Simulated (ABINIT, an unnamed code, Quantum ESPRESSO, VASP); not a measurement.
Code comparison for SrSi2Ag2 (P1, 5 atoms in the cell)

Self-consistent single point.

```
Sr(SiAg)2
1.0
   -2.19176     2.19176     5.25626
    2.19176    -2.19176     5.25626
    2.19176     2.19176    -5.25626
Sr Si Ag
1 2 2
Direct
  0.99280   0.00080   0.99900
  0.62409   0.61845   0.01531
  0.39872   0.39303   0.01093
  0.73510   0.24204   0.48545
  0.24928   0.74569   0.48931
```

All programs were given the same cell, k-point divisions and kind of occupations (in the unnamed code's words: kpoints.mp_grid.grid = 4 4 6; scf.occupations.method = fermi_dirac; scf.occupations.width = 0.05 eV); potentials, basis and cutoffs are each program's usual ones.

```json
[
 {"code": "VASP", "model": "PBEsol, VASP's PBE PAW potentials (set 64)", "pressure (GPa)": "-2.54", "largest force (eV/Å)": "0.345", "cutoff": "300 eV"},
 {"code": "ABINIT", "model": "PBEsol, norm-conserving pseudopotentials (PseudoDojo nc-sr-04 PBEsol standard)", "pressure (GPa)": "-2.59", "largest force (eV/Å)": "0.337", "cutoff": "82 Ry"},
 {"code": "unnamed code", "model": "PBEsol, PAW files made with PBE", "pressure (GPa)": "-2.54", "largest force (eV/Å)": "0.334", "cutoff": "default"},
 {"code": "Quantum ESPRESSO", "model": "PBEsol, GBRV 1.5 ultrasoft (PBESOL) pseudopotentials", "pressure (GPa)": "-3.11", "largest force (eV/Å)": "0.331", "cutoff": "40 Ry"}
]
```

Size of the force on each atom (eV/Å): Sizes of forces hide their directions.

| code | Sr1 | Si2 | Si3 | Ag4 | Ag5 |
|---|---|---|---|---|---|
| VASP | 0.222 | 0.277 | 0.345 | 0.283 | 0.199 |
| ABINIT | 0.219 | 0.276 | 0.337 | 0.281 | 0.198 |
| unnamed code | 0.218 | 0.275 | 0.334 | 0.280 | 0.197 |
| Quantum ESPRESSO | 0.220 | 0.281 | 0.331 | 0.281 | 0.200 |

The spread over the programs that give each value: pressure within 0.57 GPa; largest force within 0.014 eV/Å.

The starting cell comes from a database of computed structures (which also holds hypothetical and non-ambient phases and stackings), without a prior relaxation at this level. Its atoms were displaced at random from the sites of space group no. 139.

Task: Why do the programs differ, and what cannot be compared?

Result: Differences of this kind can come from the potentials, where these differ, and from what each basis and cutoff leave unconverged. The valence holds different numbers of electrons (VASP 40, ABINIT 56, the unnamed code 56, Quantum ESPRESSO 56). The zero of total energies and Fermi levels follows the potentials and each program's conventions, so they are not compared here. The unnamed code's pressure is given at a fixed set of plane waves, as the other plane-wave codes print theirs; with its correction for the finite basis it is -2.51 GPa. The k-points differ too: from the same 4 4 6 input, Quantum ESPRESSO used 128 points, more than the full mesh holds, while ABINIT and the unnamed code used 52. Its sampling is therefore not the same, which can add to the differences in pressure and forces.

VASP's run is marked for a possible Pulay error in its stress at this cutoff; no cutoff test was made.

Left out of this page: GPAW, CP2K, FLEUR and SIESTA (not drawn, or without a comparable value).

Keys are those of the unnamed code.
